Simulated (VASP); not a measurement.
Level of theory: PBE GGA, VASP's PBE PAW potentials (set 64) (plane waves; VASP).

A VASP calculation is set up with these files.

File KPOINTS:
```
Automatic mesh
0
Monkhorst
6 6 6
```

File POSCAR:
```
Sb
1
    3.8983660000    -2.1337270000     0.0000000000
    3.8983660000     2.1337270000     0.0000000000
    2.7423330000     0.0000000000     3.5854510000
Sb
2
Direct
  0.2335000000   0.2335000000   0.2335000000
  0.7760240000   0.7760240000   0.7665000000
```

### INCAR
```
ALGO  =  Normal
EDIFF  =  1E-6
ENCUT  =  400
GGA  =  PE
ISIF  =  2
ISMEAR  =  1
LASPH  =  .TRUE.
LCHARG  =  .FALSE.
LMAXMIX  =  4
LREAL  =  .FALSE.
LWAVE  =  .FALSE.
NELM  =  100
PREC  =  Accurate
SIGMA  =  0.1
SYSTEM  =  Sb
```

POTCAR, in this order: Sb (PBE.64 set). Program: vasp_std.

The run wrote:

### OSZICAR
```
       N       E                     dE             d eps       ncg     rms          rms(c)
DAV:   1     0.314896045179E+02    0.31490E+02   -0.32380E+03  1134   0.712E+02
DAV:   2    -0.692795138674E+01   -0.38418E+02   -0.37373E+02  1611   0.113E+02
DAV:   3    -0.822257989113E+01   -0.12946E+01   -0.12597E+01  1394   0.252E+01
DAV:   4    -0.823353161982E+01   -0.10952E-01   -0.10956E-01  1440   0.258E+00
DAV:   5    -0.823360517182E+01   -0.73552E-04   -0.73552E-04  1314   0.209E-01    0.319E+00
DAV:   6    -0.822956896471E+01    0.40362E-02   -0.33979E-03  1282   0.457E-01    0.194E+00
DAV:   7    -0.822766963784E+01    0.18993E-02   -0.79104E-03  1221   0.705E-01    0.696E-02
DAV:   8    -0.822775767600E+01   -0.88038E-04   -0.24869E-04  1193   0.121E-01    0.239E-02
DAV:   9    -0.822778686959E+01   -0.29194E-04   -0.47484E-05  1226   0.516E-02    0.906E-03
DAV:  10    -0.822778727442E+01   -0.40483E-06   -0.52157E-06  1350   0.148E-02
   1 F= -.82277873E+01 E0= -.82276648E+01  d E =-.367374E-03
```

**OUTCAR**
```
------------------------ aborting loop because EDIFF is reached ----------------------------------------
  FORCE on cell =-STRESS in cart. coord.  units (eV):
  Direction    XX          YY          ZZ          XY          YZ          ZX
  --------------------------------------------------------------------------------------
  Total        1.7027526      1.7234449      1.5861887      0.0000000      0.0000000     -0.2764907
  in kB       45.7369154     46.2927225     42.6059431      0.0000000      0.0000000     -7.4267000
  external PRESSURE =      44.8785270 kB  Pullay stress =       0.0000000 kB
  volume of cell :       59.65
      direct lattice vectors                 reciprocal lattice vectors
     3.898366000 -2.133727000  0.000000000     0.128258865 -0.234331758 -0.098098822
     3.898366000  2.133727000  0.000000000     0.128258865  0.234331758 -0.098098822
     2.742333000  0.000000000  3.585451000     0.000000000  0.000000000  0.278904941
 POSITION                                       TOTAL-FORCE (eV/Angst)
 -----------------------------------------------------------------------------------
      2.46087      0.00000      0.83720         0.668698      0.000000      0.087272
      8.15245      0.00000      2.74825        -0.668698      0.000000     -0.087272
 -----------------------------------------------------------------------------------
    total drift:                                0.000000      0.000000     -0.000000
  FREE ENERGIE OF THE ION-ELECTRON SYSTEM (eV)
  ---------------------------------------------------
  free  energy   TOTEN  =        -8.2277872744 eV

  energy  without entropy=       -8.2274198999  energy(sigma->0) =       -8.22766482
```
(Selected blocks of OUTCAR.)

The crystal is Sb in a distorted A7 structure: the cell is strained away from rhombohedral and one atom is shifted off its ideal site, which lowers the symmetry to C2/m, so forces and a shear stress remain. The cell was not relaxed at this level. The run is one of a series of settings (KPOINTS 6×6×6 Monkhorst-Pack mesh against the base run), some of them coarse on purpose.
